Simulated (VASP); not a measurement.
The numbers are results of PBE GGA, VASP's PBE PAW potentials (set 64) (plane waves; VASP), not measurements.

VASP input:

INCAR:
```
! general
SYSTEM = C
PREC   = Accurate
ENCUT  = 600
LREAL  = .False.
LASPH  = .True.

! electronic loop
EDIFF  = 1E-7
NELM   = 100
ALGO   = Normal

! smearing
ISMEAR = 0
SIGMA  = 0.05

! functional
GGA    = PE

! ions
ISIF   = 2

! output
LWAVE  = .False.
LCHARG = .False.
```

**KPOINTS**
```
K-points
0
Gamma
 10 10 4
```

File POSCAR:
```
C
7.927140
  0.1556261761  -0.2695523813   0.0000000000
  0.1556261761   0.2695523813   0.0000000000
  0.0000000000   0.0000000000   1.0000000449
C
4
Cartesian
  0.1808559564  -0.2695523813   0.2500000112
  0.1556261761   0.2695523813   0.7500000337
  0.1556261761   0.0898509735   0.2500000112
  0.1556261761  -0.0898509735   0.7500000337
```

POTCAR, in this order: C (PBE.64 set). Program: vasp_std.

The run wrote:

### OUTCAR
```
 ion  position               nearest neighbor table
   1  0.081  0.081  0.250-   3 1.26   3 1.44   3 1.60
   2  0.000  0.000  0.750-   4 1.42   4 1.42   4 1.42
   3  0.333  0.667  0.250-   1 1.26   1 1.44   1 1.60
   4  0.667  0.333  0.750-   2 1.42   2 1.42   2 1.42
  LATTYP: Found a hexagonal cell.
 ALAT       =     2.4673405413
 C/A-ratio  =     3.2128278295
 Subroutine PRICEL returns:
 Original cell was already a primitive cell.
 Subroutine GETGRP returns: Found  2 space group operations
The static configuration has the point symmetry C_1 .
 The point group associated with its full space group is C_1h.
The dynamic configuration has the point symmetry C_1 .
 Subroutine INISYM returns: Found  2 space group operations
 Subroutine IBZKPT returns following result:
 Found    156 irreducible k-points:

 Following reciprocal coordinates:
            Coordinates               Weight
  0.000000  0.000000  0.000000      1.000000
  0.100000  0.000000  0.000000      2.000000
  0.000000  0.100000  0.000000      2.000000
 -0.100000  0.100000  0.000000      2.000000
  0.200000  0.000000  0.000000      2.000000
...
```

OSZICAR:
```
       N       E                     dE             d eps       ncg     rms          rms(c)
DAV:   1     0.686102378604E+02    0.68610E+02   -0.87968E+03  3744   0.135E+03
DAV:   2    -0.330447551854E+02   -0.10165E+03   -0.93456E+02  5308   0.249E+02
DAV:   3    -0.384889617892E+02   -0.54442E+01   -0.53566E+01  4800   0.603E+01
DAV:   4    -0.385725340425E+02   -0.83572E-01   -0.83441E-01  4708   0.866E+00
DAV:   5    -0.385743980047E+02   -0.18640E-02   -0.18635E-02  4748   0.124E+00    0.934E+00
DAV:   6    -0.365041888737E+02    0.20702E+01   -0.20318E+00  4384   0.103E+01    0.540E+00
DAV:   7    -0.358401462278E+02    0.66404E+00   -0.22951E+00  4512   0.109E+01    0.151E+00
DAV:   8    -0.358521647852E+02   -0.12019E-01   -0.78726E-02  4228   0.211E+00    0.149E-01
DAV:   9    -0.358517622635E+02    0.40252E-03   -0.28165E-03  4716   0.440E-01    0.903E-02
DAV:  10    -0.358520415256E+02   -0.27926E-03   -0.29598E-04  4540   0.153E-01    0.335E-02
DAV:  11    -0.358521544346E+02   -0.11291E-03   -0.10670E-04  4276   0.977E-02    0.102E-02
DAV:  12    -0.358521557252E+02   -0.12906E-05   -0.76762E-06  4828   0.233E-02    0.364E-03
DAV:  13    -0.358521566451E+02   -0.91995E-06   -0.15634E-06  4364   0.129E-02    0.136E-03
DAV:  14    -0.358521565496E+02    0.95490E-07   -0.82532E-08  3672   0.296E-03
   1 F= -.35852157E+02 E0= -.35852155E+02  d E =-.404448E-05
```

### OUTCAR
```
------------------------ aborting loop because EDIFF is reached ----------------------------------------
  FORCE on cell =-STRESS in cart. coord.  units (eV):
  Direction    XX          YY          ZZ          XY          YZ          ZX
  --------------------------------------------------------------------------------------
  Total        3.4393582      2.3259840      0.0207939      2.7283224      0.0000000      0.0000000
  in kB      131.8507389     89.1685859      0.7971514    104.5925747      0.0000000      0.0000000
  external PRESSURE =      73.9388254 kB  Pullay stress =       0.0000000 kB
  volume of cell :       41.79
      direct lattice vectors                 reciprocal lattice vectors
     1.233670486 -2.136779464  0.000000000     0.405294611 -0.233997007  0.000000000
     1.233670486  2.136779464  0.000000000     0.405294611  0.233997007  0.000000000
     0.000000000  0.000000000  7.927140356     0.000000000  0.000000000  0.126148895
 POSITION                                       TOTAL-FORCE (eV/Angst)
 -----------------------------------------------------------------------------------
      0.20000      0.00000      1.98179       -10.105651     -2.641507      0.000000
      0.00000      0.00000      5.94536        -0.003358     -0.002693      0.000000
      1.23367      0.71226      1.98179        10.107720      2.643893      0.000000
      1.23367     -0.71226      5.94536         0.001289      0.000307      0.000000
 -----------------------------------------------------------------------------------
    total drift:                               -0.000073     -0.000013     -0.000000
  FREE ENERGIE OF THE ION-ELECTRON SYSTEM (eV)
  ---------------------------------------------------
  free  energy   TOTEN  =       -35.8521565496 eV

  energy  without entropy=      -35.8521525052  energy(sigma->0) =      -35.85215453
```
(Selected blocks of OUTCAR.)

Without a dispersion term in the relaxation, distances and binding between the weakly bound layers, chains or molecules are unreliable, and so is what depends on them.

The compound is C in the graphite structure. This cell was strained or had an atom moved on purpose.
